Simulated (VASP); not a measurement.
Method: optB86b-vdW, VASP's PBE PAW potentials (set 64) (plane waves; VASP).

A VASP calculation is set up with these files.

### POSCAR
```
TlCl
7.6949920
  0.5000000237   0.0000000000   0.0000000000
  0.0000000000   0.5000000237   0.0000000000
  0.0000000000   0.0000000000   0.5000000237
Tl Cl
1 1
Cart
  0.0000000000   0.0000000000   0.0000000000
  0.2500000119   0.2500000119   0.2500000119
```

KPOINTS:
```
kpoints
0
Gamma
  7 7 7
0 0 0
```

INCAR:
```
! general
SYSTEM   = TlCl
PREC     = Accurate
ENCUT    = 520
LREAL    = .FALSE.
LASPH    = .TRUE.   ! aspherical one-centre terms

! electronic loop
EDIFF    = 1E-7   ! SCF stop (eV)
NELM     = 100   ! most electronic steps
ALGO     = Normal   ! blocked Davidson
LMAXMIX  = 4   ! l cut-off of mixed one-centre charges

! smearing
ISMEAR   = 0   ! Gaussian
SIGMA    = 0.05   ! width (eV)

! functional
GGA      = MK
LUSE_VDW = .TRUE.
AGGAC    = 0.0
PARAM1   = 0.1234
PARAM2   = 1.0

! ions
ISIF     = 2   ! forces and stress, cell fixed

! output
LWAVE    = .FALSE.
LCHARG   = .FALSE.
```

POTCAR, in this order: Tl_d Cl (PBE.64 set). Program: vasp_std.

Question: Predict the energy per atom (σ→0).

Answer: 
* **energy per atom (σ→0)**: -0.705 eV/atom

**OSZICAR**
```
...
DAV:   8    -0.140944477548E+01    0.34471E-03   -0.22568E-02   602   0.119E+00    0.202E-01
DAV:   9    -0.140907897657E+01    0.36580E-03   -0.19955E-03   704   0.261E-01    0.102E-01
DAV:  10    -0.140930684774E+01   -0.22787E-03   -0.53323E-04   578   0.146E-01    0.288E-02
DAV:  11    -0.140930625452E+01    0.59322E-06   -0.15152E-05   692   0.322E-02    0.943E-03
DAV:  12    -0.140930675301E+01   -0.49849E-06   -0.27526E-06   664   0.132E-02    0.223E-03
DAV:  13    -0.140930696712E+01   -0.21411E-06   -0.10011E-06   614   0.582E-03    0.152E-03
DAV:  14    -0.140930689928E+01    0.67844E-07   -0.17277E-07   418   0.269E-03
   1 F= -.14093069E+01 E0= -.14093069E+01  d E =-.192166E-15
```

The compound is TlCl in the CsCl type structure. This cell is one point of a volume scan, at 1.03 of the reference volume.
